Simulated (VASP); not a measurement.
**AgOsW3: single point with PBE**

The system is AgOsW3.

```
CELL_PARAMETERS angstrom
4.27063 0.00000 0.00000
0.00000 4.27063 0.00000
0.00000 0.00000 4.27063
ATOMIC_POSITIONS crystal
Ag 0.00000 0.00000 0.00000
Os 0.50000 0.50000 0.50000
W 0.00000 0.50000 0.50000
W 0.50000 0.00000 0.50000
W 0.50000 0.50000 0.00000
```

The cell was built by a generator and needn't be a form met in nature.

The cell isn't the ideal one: species swapped into the EuBPd3 type (Pm-3m, No. 221).

```yaml
Program: VASP 6.6.1
Task: single point
Functional: PBE
Potentials_or_basis: VASP PAW PBE potentials, release 64 (Ag, Os, W_sv)
Cutoff: 520 eV
k_mesh: 4 × 4 × 4
Occupations: gaussian, width 0.1 eV
Spin: no spin polarisation
Dipole_correction: no
Further_INCAR_settings: ALGO = Normal; EDIFF = 1e-06; NBANDS = 38
```

```
Pressure               : 106.4 GPa
Band gap on the k mesh : none (metal or under the smearing width)
```

Levels at points of the mesh, in eV from the Fermi level:
| k point | band 28 | band 29 | band 30 | band 31 | band 32 | band 33 |
| --- | --- | --- | --- | --- | --- | --- |
| (0.00, 0.00, 0.00) | 1.01 | 1.01 | 1.07 | 1.07 | 1.07 | 3.07 |
| (0.50, 0.00, 0.00) | -0.79 | -0.59 | -0.59 | -0.06 | 0.47 | 0.64 |
| (0.50, 0.50, 0.00) | -2.31 | -2.31 | -1.64 | -0.19 | 0.05 | 0.05 |
| (0.50, 0.50, 0.50) | -1.98 | -1.98 | -0.90 | 0.48 | 0.48 | 0.48 |

Wall time 13 s on 1 thread of Intel(R) Xeon(R) 6975P-C (Granite Rapids), with other jobs on the host, peak memory 0.19 GiB.

Caveat: the k mesh is coarse (spacing up to 0.37 Å⁻¹), so the values aren't converged; the pressure on the cell as given is tens of GPa. Spin-orbit coupling is left out, which matters for the levels of Os, W.
